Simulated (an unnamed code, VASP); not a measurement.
# MgSc (Mg-Sc stack, (111) layers) in two plane-wave programs

Aim: how closely do two programs agree when they are given the same cell, functional and k mesh? The cell is taken from a series of runs on this material, whose earlier steps may have relaxed, scaled, displaced or heated it; both programs get it as it stands.

Main program and level: unnamed code; plane waves, with VASP 6.6.1 beside it; LDA.

## Step 1: The structure

The cell holds 2 atoms: 1 Mg and 1 Sc. Its edges and angles: a = 3.081 Å, b = 3.081 Å, c = 29.162 Å, α = 90.0°, β = 90.0°, γ = 120.0°. It derives from MgSc. Vacuum lies along c.

As a file:

```xyz
2
Lattice="3.0815 0.0000 0.0000 -1.5407 2.6687 0.0000 0.0000 0.0000 29.1618" Properties=species:S:1:pos:R:3
Mg    0.0000    0.0000    5.5582
Sc    0.0000    1.7791    8.1227
```

## Step 2: VASP: zone-centre phonons, LDA

Second derivatives magnify differences that forces hide, and they need a tight electronic threshold.

Lines of VASP's logs that name or quote its potential files are left out.

INCAR reads:

```
SYSTEM = MgSc
PREC = Accurate
ENCUT = 600
EDIFF = 1E-08
NELM = 120
ISMEAR = 1
SIGMA = 0.2
LREAL = .FALSE.
ALGO = Normal
GGA = PW92
NBANDS = 12
LASPH = .TRUE.
LORBIT = 11
LWAVE = .FALSE.
LCHARG = .FALSE.
ISIF = 2
IBRION = 8
GGA_COMPAT = .FALSE.
NELMDL = -8
KPAR = 2
```

POSCAR reads:

```
MgSc
1.0
    3.0814921465      0.0000000000      0.0000000000
   -1.5407460733      2.6686504804      0.0000000000
    0.0000000000      0.0000000000     29.1618382056
Mg Sc
1 1
Direct
    0.0000000000      0.0000000000      0.1905982411
    0.3333333333      0.6666666667      0.2785395376
```

KPOINTS reads:

```
Automatic mesh
0
Gamma
6 6 1
0 0 0
```

PAW data sets: Mg and Sc_sv (LDA family, release 64).

The run is started by

```console
$ mpirun -np 2 vasp_std
```

Numbers of over 12 decimals in the logs are rounded to 6 here.

The program printed:

```text
[banner, memory and clock lines left out]
running    2 mpi-ranks, on    1 nodes
 distrk:  each k-point on    1 cores,    2 groups
 distr:  one band on    1 cores,    1 groups

 POSCAR found type information on POSCAR MgSc
 POSCAR found :  2 types and       2 ions
|                                                                             |
|               ----> ADVICE to this user running VASP <----                  |
|                                                                             |
|     You enforced a specific xc type in the INCAR file but a different       |
|     [... a line on the potential file left out ...]
|     I HOPE YOU KNOW WHAT YOU ARE DOING!                                     |
|                                                                             |

 LDA part: xc-table for (Slater(with rela. corr.)+PW92), standard interpolation
 POSCAR, INCAR and KPOINTS ok, starting setup
 FFT: planning ... GRIDC
 FFT: planning ... GRID_SOFT
 FFT: planning ... GRID
 WAVECAR not read
 entering main loop
       N       E                     dE             d eps       ncg     rms          rms(c)
DAV:   1     0.125816512335E+03    0.12582E+03   -0.57628E+03   240   0.798E+02
DAV:   2    -0.454891104536E+01   -0.13037E+03   -0.12811E+03   216   0.262E+02
DAV:   3    -0.808020273209E+01   -0.35313E+01   -0.34294E+01   280   0.595E+01
DAV:   4    -0.818158067681E+01   -0.10138E+00   -0.92320E-01   252   0.598E+00
DAV:   5    -0.818860864588E+01   -0.70280E-02   -0.69490E-02   268   0.181E+00
DAV:   6    -0.818871705654E+01   -0.10841E-03   -0.10781E-03   208   0.152E-01
DAV:   7    -0.818872623274E+01   -0.91762E-05   -0.91584E-05   304   0.546E-02
DAV:   8    -0.818872625754E+01   -0.24802E-07   -0.24602E-07   200   0.189E-03    0.552E+00
DAV:   9    -0.747637810196E+01    0.71235E+00   -0.41013E+00   280   0.175E+01    0.184E+00
DAV:  10    -0.751863638188E+01   -0.42258E-01   -0.45187E+00   272   0.843E+00    0.175E+00
DAV:  11    -0.727253523106E+01    0.24610E+00   -0.10537E+00   292   0.670E+00    0.546E-01
DAV:  12    -0.726524235462E+01    0.72929E-02   -0.78392E-02   248   0.126E+00    0.287E-01
DAV:  13    -0.726241400867E+01    0.28283E-02   -0.78513E-03   224   0.699E-01    0.697E-02
DAV:  14    -0.726225802157E+01    0.15599E-03   -0.56385E-04   244   0.183E-01    0.344E-02
[...]
DAV:  23    -0.726313638210E+01   -0.48162E-05   -0.20807E-07   224   0.203E-03    0.226E-04
DAV:  24    -0.726313744067E+01   -0.10586E-05   -0.31537E-08   180   0.840E-04    0.109E-04
DAV:  25    -0.726313879931E+01   -0.13586E-05   -0.52045E-08   152   0.475E-04    0.584E-05
DAV:  26    -0.726313895667E+01   -0.15737E-06   -0.26524E-09   168   0.372E-04    0.333E-05
DAV:  27    -0.726313911431E+01   -0.15764E-06   -0.45973E-09   144   0.279E-04    0.238E-05
DAV:  28    -0.726313914629E+01   -0.31978E-07   -0.18051E-10   140   0.133E-04    0.112E-05
DAV:  29    -0.726313916128E+01   -0.14988E-07    0.30116E-10   128   0.916E-05    0.911E-06
DAV:  30    -0.726313916864E+01   -0.73603E-08    0.44540E-10   108   0.637E-05
   1 F= -.72631392E+01 E0= -.72593211E+01  d E =-.114543E-01
 Linear response reoptimize wavefunctions to high precision
DAV:   1    -0.726313917032E+01   -0.16839E-08    0.54123E-10   132   0.503E-05
DAV:   2    -0.726313917029E+01    0.28649E-10    0.56655E-10   104   0.270E-05
 Linear response DOF=           4
 Linear response progress:
  Degree of freedom:   1/  4
       N       E                     dE             d eps       ncg     rms          rms(c)
RMM:   1    -0.137443876283E-02   -0.13744E-02   -0.10758E-03   913   0.288E-01
RMM:   2    -0.139214438507E-02   -0.17706E-04   -0.48354E-05   729   0.345E-02    0.253E-02
RMM:   3    -0.137735123816E-02    0.14793E-04   -0.50894E-06   896   0.161E-02    0.158E-02
RMM:   4    -0.137906124150E-02   -0.17100E-05   -0.19251E-06   881   0.145E-02    0.183E-03
RMM:   5    -0.137954860536E-02   -0.48736E-06   -0.30981E-07   936   0.458E-03    0.430E-04
RMM:   6    -0.137970350626E-02   -0.15490E-06   -0.25705E-08   926   0.141E-03    0.282E-04
RMM:   7    -0.137979598504E-02   -0.92479E-07   -0.11343E-08   943   0.462E-04    0.144E-04
RMM:   8    -0.137987506957E-02   -0.79085E-07    0.10844E-09   936   0.187E-04    0.126E-05
RMM:   9    -0.137987595345E-02   -0.88388E-09    0.81117E-10   958   0.514E-05    0.676E-06
 first order change of Fermi-energy   0.33904E-03
 force on displaced ion       1 direction 1 :  -0.523  -0.000   0.000
 Linear response progress:
  Degree of freedom:   2/  4
       N       E                     dE             d eps       ncg     rms          rms(c)
RMM:   1    -0.707595484078E-02   -0.70760E-02    0.42504E-03   256   0.130E+00
RMM:   2    -0.719897982303E-02   -0.12302E-03   -0.86101E-04   265   0.180E-01    0.527E-02
RMM:   3    -0.723622206594E-02   -0.37242E-04   -0.22776E-04   237   0.134E-01    0.426E-02
RMM:   4    -0.713451121062E-02    0.10171E-03   -0.44602E-05   210   0.855E-02    0.176E-02
RMM:   5    -0.715210276057E-02   -0.17592E-04   -0.21087E-05   281   0.348E-02    0.525E-03
RMM:   6    -0.715397606564E-02   -0.18733E-05   -0.42268E-06   311   0.123E-02    0.265E-03
RMM:   7    -0.715471592701E-02   -0.73986E-06   -0.58785E-07   242   0.836E-03    0.617E-04
RMM:   8    -0.715420099789E-02    0.51493E-06   -0.21544E-07   320   0.270E-03    0.238E-04
RMM:   9    -0.715468947391E-02   -0.48848E-06   -0.16509E-08   308   0.735E-04    0.125E-04
RMM:  10    -0.715491399041E-02   -0.22452E-06   -0.51289E-09   317   0.347E-04    0.535E-05
RMM:  11    -0.715499840614E-02   -0.84416E-07   -0.37459E-09   294   0.191E-04    0.298E-05
RMM:  12    -0.715492885941E-02    0.69547E-07   -0.26866E-09   279   0.131E-04    0.230E-05
RMM:  13    -0.715489741875E-02    0.31441E-07   -0.15447E-09   280   0.111E-04    0.109E-05
RMM:  14    -0.715492548592E-02   -0.28067E-07   -0.86525E-11   265   0.475E-05    0.653E-06
RMM:  15    -0.715494018555E-02   -0.14700E-07   -0.62135E-10   314   0.312E-05    0.250E-06
RMM:  16    -0.715493358773E-02    0.65978E-08   -0.38071E-11   288   0.127E-05    0.187E-06
 first order change of Fermi-energy   0.46580E-01
 force on displaced ion       1 direction 3 :  -0.000  -0.000  -2.082
 Linear response progress:
  Degree of freedom:   3/  4
       N       E                     dE             d eps       ncg     rms          rms(c)
RMM:   1    -0.700316555857E+00   -0.70032E+00   -0.10088E+02   492   0.304E+02
RMM:   2    -0.701404349709E+00   -0.10878E-02   -0.19326E-01   733   0.590E+00    0.136E-01
RMM:   3    -0.703124513256E+00   -0.17202E-02   -0.18266E-02   817   0.138E+00    0.433E-02
RMM:   4    -0.702100068454E+00    0.10244E-02   -0.15579E-03   985   0.414E-01    0.258E-02
RMM:   5    -0.701692397279E+00    0.40767E-03   -0.29307E-04  1036   0.145E-01    0.795E-03
RMM:   6    -0.701754734328E+00   -0.62337E-04   -0.12783E-05   955   0.463E-02    0.405E-03
RMM:   7    -0.701817609475E+00   -0.62875E-04   -0.47682E-06   982   0.250E-02    0.207E-03
RMM:   8    -0.701846889413E+00   -0.29280E-04   -0.86965E-07  1100   0.724E-03    0.944E-04
RMM:   9    -0.701867299674E+00   -0.20410E-04   -0.32657E-07   979   0.250E-03    0.224E-04
RMM:  10    -0.701878565190E+00   -0.11266E-04   -0.23497E-07  1079   0.105E-03    0.111E-04
RMM:  11    -0.701879073870E+00   -0.50868E-06   -0.26169E-07  1036   0.549E-04    0.451E-05
RMM:  12    -0.701878479022E+00    0.59485E-06   -0.26994E-07  1039   0.303E-04    0.607E-06
RMM:  13    -0.701878416593E+00    0.62429E-07   -0.17758E-07  1044   0.173E-04    0.697E-06
RMM:  14    -0.701878454128E+00   -0.37535E-07   -0.11020E-07  1067   0.105E-04    0.218E-06
RMM:  15    -0.701878487901E+00   -0.33772E-07   -0.79653E-08   980   0.678E-05    0.103E-06
RMM:  16    -0.701878532217E+00   -0.44317E-07   -0.13223E-07   963   0.471E-05    0.870E-07
RMM:  17    -0.701878526690E+00    0.55275E-08   -0.59484E-07   778   0.359E-05    0.725E-07
RMM:  18    -0.701878535419E+00   -0.87293E-08   -0.49240E-07   738   0.277E-05    0.479E-07
RMM:  19    -0.701878526833E+00    0.85857E-08   -0.33773E-07   751   0.207E-05    0.615E-07
RMM:  20    -0.701878531321E+00   -0.44881E-08   -0.21947E-07   571   0.157E-05    0.474E-07
RMM:  21    -0.701878537442E+00   -0.61206E-08   -0.14762E-07   668   0.130E-05    0.308E-07
RMM:  22    -0.701878542769E+00   -0.53269E-08   -0.99137E-08   562   0.106E-05    0.151E-07
 first order change of Fermi-energy   0.96335E-04
 force on displaced ion       2 direction 1 :  -0.528   0.000  -0.000
 Linear response progress:
  Degree of freedom:   4/  4
       N       E                     dE             d eps       ncg     rms          rms(c)
RMM:   1    -0.883706261960E+00   -0.88371E+00   -0.10255E+02   183   0.303E+02
RMM:   2    -0.880921884505E+00    0.27844E-02   -0.21596E-01   249   0.599E+00    0.138E-01
RMM:   3    -0.884715573442E+00   -0.37937E-02   -0.35158E-02   272   0.174E+00    0.443E-02
RMM:   4    -0.883984467274E+00    0.73111E-03   -0.29508E-03   300   0.550E-01    0.396E-02
RMM:   5    -0.884387738637E+00   -0.40327E-03   -0.38026E-04   280   0.171E-01    0.116E-02
RMM:   6    -0.884514015947E+00   -0.12628E-03   -0.43129E-05   302   0.562E-02    0.273E-03
RMM:   7    -0.884510024304E+00    0.39916E-05   -0.48716E-06   321   0.134E-02    0.220E-03
RMM:   8    -0.884506955796E+00    0.30685E-05   -0.85264E-07   253   0.815E-03    0.918E-04
RMM:   9    -0.884508897837E+00   -0.19420E-05   -0.27631E-07   317   0.267E-03    0.508E-04
RMM:  10    -0.884501714365E+00    0.71835E-05   -0.62764E-08   316   0.134E-03    0.206E-04
RMM:  11    -0.884502116462E+00   -0.40210E-06   -0.26521E-08   307   0.652E-04    0.141E-04
RMM:  12    -0.884504867265E+00   -0.27508E-05   -0.80578E-08   301   0.563E-04    0.899E-05
RMM:  13    -0.884504695451E+00    0.17181E-06   -0.47950E-08   304   0.395E-04    0.662E-05
RMM:  14    -0.884503451202E+00    0.12442E-05   -0.41044E-09   265   0.321E-04    0.327E-05
RMM:  15    -0.884504486602E+00   -0.10354E-05   -0.52772E-09   290   0.123E-04    0.278E-05
RMM:  16    -0.884504379155E+00    0.10745E-06   -0.46199E-09   293   0.106E-04    0.245E-05
RMM:  17    -0.884503636961E+00    0.74219E-06   -0.63013E-10   301   0.522E-05    0.108E-05
RMM:  18    -0.884503670869E+00   -0.33908E-07   -0.58614E-11   265   0.553E-05    0.796E-06
RMM:  19    -0.884503831156E+00   -0.16029E-06    0.12302E-10   321   0.187E-05    0.185E-06
RMM:  20    -0.884503921844E+00   -0.90689E-07    0.26271E-11   321   0.151E-05    0.254E-06
RMM:  21    -0.884503915718E+00    0.61258E-08    0.10537E-10   321   0.899E-06    0.235E-06
 first order change of Fermi-energy  -0.46584E-01
 force on displaced ion       2 direction 3 :   0.000  -0.000  -2.088
 Linear response finished
```

From OUTCAR (step 2):

```text
ion  position               nearest neighbor table
   1  0.000  0.000  0.191-   2 3.12   2 3.12   2 3.12
   2  0.333  0.667  0.279-   1 3.12   1 3.12   1 3.12

  LATTYP: Found a hexagonal cell.
 ALAT       =     3.0814921465
 C/A-ratio  =     9.4635445489

 Subroutine GETGRP returns: Found  6 space group operations
 (whereof  6 operations were pure point group operations)

The static configuration has the point symmetry C_3v.

 Found      7 irreducible k-points:

   k-points           NKPTS =      7   k-points in BZ     NKDIM =      7   number of bands    NBANDS=     12

   dimension x,y,z NGX =    28 NGY =   28 NGZ =  240
   dimension x,y,z NGXF=    56 NGYF=   56 NGZF=  480

   ENCUT  =  600.0 eV  44.10 Ry    6.64 a.u.   6.15  6.15 58.24*2*pi/ulx,y,z

   NELECT =      13.0000    total number of electrons

 k-points in reciprocal lattice and weights: Automatic mesh
   0.00000000  0.00000000  0.00000000       0.028
   0.16666667 -0.00000000  0.00000000       0.167
   0.33333333 -0.00000000  0.00000000       0.167
   0.50000000  0.00000000  0.00000000       0.083
   0.16666667  0.16666667  0.00000000       0.167
   0.33333333  0.16666667  0.00000000       0.333
   0.33333333  0.33333333  0.00000000       0.056

 average (electrostatic) potential at core
       1 -44.3693       2 -53.5984

  Total       -0.2565484     -0.2565484      0.0915639      0.0000000      0.0000000      0.0000000
  in kB       -1.7140055     -1.7140055      0.6117407      0.0000000      0.0000000      0.0000000
  external PRESSURE =      -0.9387567 kB  Pullay stress =       0.0000000 kB

  energy-cutoff  :      600.00
  volume of cell :      239.81
      direct lattice vectors                 reciprocal lattice vectors
     3.081492147  0.000000000  0.000000000     0.324518108  0.187360617  0.000000000
    -1.540746073  2.668650480  0.000000000     0.000000000  0.374721234  0.000000000
     0.000000000  0.000000000 29.161838206     0.000000000  0.000000000  0.034291391

 POSITION                                       TOTAL-FORCE (eV/Angst)
 -----------------------------------------------------------------------------------
      0.00000      0.00000      5.55820        -0.000000      0.000000     -0.036540
     -0.00000      1.77910      8.12272         0.000000     -0.000000      0.036540
 -----------------------------------------------------------------------------------
    total drift:                                0.000000     -0.000000     -0.000154

 Eigenvectors and eigenvalues of the dynamical matrix
 ----------------------------------------------------

   1 f  =    5.681951 THz    35.700750 2PiTHz  189.529478 cm-1    23.498650 meV
             X         Y         Z           dx          dy          dz
      0.000000  0.000000  5.558195     0.000000    0.000000    0.805244
     -0.000000  1.779100  8.122725     0.000000    0.000000   -0.592943

   2 f  =    2.850731 THz    17.911672 2PiTHz   95.090153 cm-1    11.789671 meV
             X         Y         Z           dx          dy          dz
      0.000000  0.000000  5.558195     0.703428   -0.389940   -0.000000
     -0.000000  1.779100  8.122725    -0.519738    0.288112    0.000000

   3 f  =    2.850731 THz    17.911672 2PiTHz   95.090153 cm-1    11.789671 meV
             X         Y         Z           dx          dy          dz
      0.000000  0.000000  5.558195    -0.389940   -0.703428    0.000000
     -0.000000  1.779100  8.122725     0.288112    0.519738    0.000000

   4 f/i=    0.003943 THz     0.024774 2PiTHz    0.131522 cm-1     0.016307 meV
             X         Y         Z           dx          dy          dz
      0.000000  0.000000  5.558195    -0.000000    0.000000   -0.592943
     -0.000000  1.779100  8.122725    -0.000000    0.000000   -0.805244

   5 f/i=    0.006616 THz     0.041572 2PiTHz    0.220700 cm-1     0.027363 meV
             X         Y         Z           dx          dy          dz
      0.000000  0.000000  5.558195    -0.216715   -0.553327    0.000000
     -0.000000  1.779100  8.122725    -0.293309   -0.748888    0.000000

   6 f/i=    0.006616 THz     0.041572 2PiTHz    0.220700 cm-1     0.027363 meV
             X         Y         Z           dx          dy          dz
      0.000000  0.000000  5.558195    -0.553327    0.216715    0.000000
     -0.000000  1.779100  8.122725    -0.748888    0.293309    0.000000

 ELASTIC MODULI CONTR FROM IONIC RELAXATION (kBar)
 Direction    XX          YY          ZZ          XY          YZ          ZX
 --------------------------------------------------------------------------------
 XX         -32.0253     17.8408    -25.3004      0.0000     26.1455     -0.0000
 YY          17.8408    -32.0253    -25.3004      0.0000    -26.1455      0.0000
 ZZ         -25.3004    -25.3004    -90.2552      0.0000     -0.0000     -0.0000
 XY           0.0000      0.0000      0.0000    -24.9331      0.0000     19.0303
 YZ          26.1455    -26.1455     -0.0000      0.0000    -27.4170      0.0000
 ZX          -0.0000      0.0000     -0.0000     19.0303      0.0000    -14.5249
 --------------------------------------------------------------------------------
```

This run has no spin polarisation. Its electron count is odd, so without a moment it is a metal by construction.

(Continued in part 2 of 2.)

[Lines on the potential files, build, host, timing and source positions are cut from VASP's logs without a mark.]

[Logs are printed without paths, hosts, clocks, repeated set-up lines and the standing remarks that a program may print on its own settings, such as how far it seeks lower states.]

[Hosts, paths, dates, database ids (printed as entryN), source tags and the programs' standing remarks are cut or masked in the printed files.]

[VASP runs that did not converge can be left out without a line of their own.]
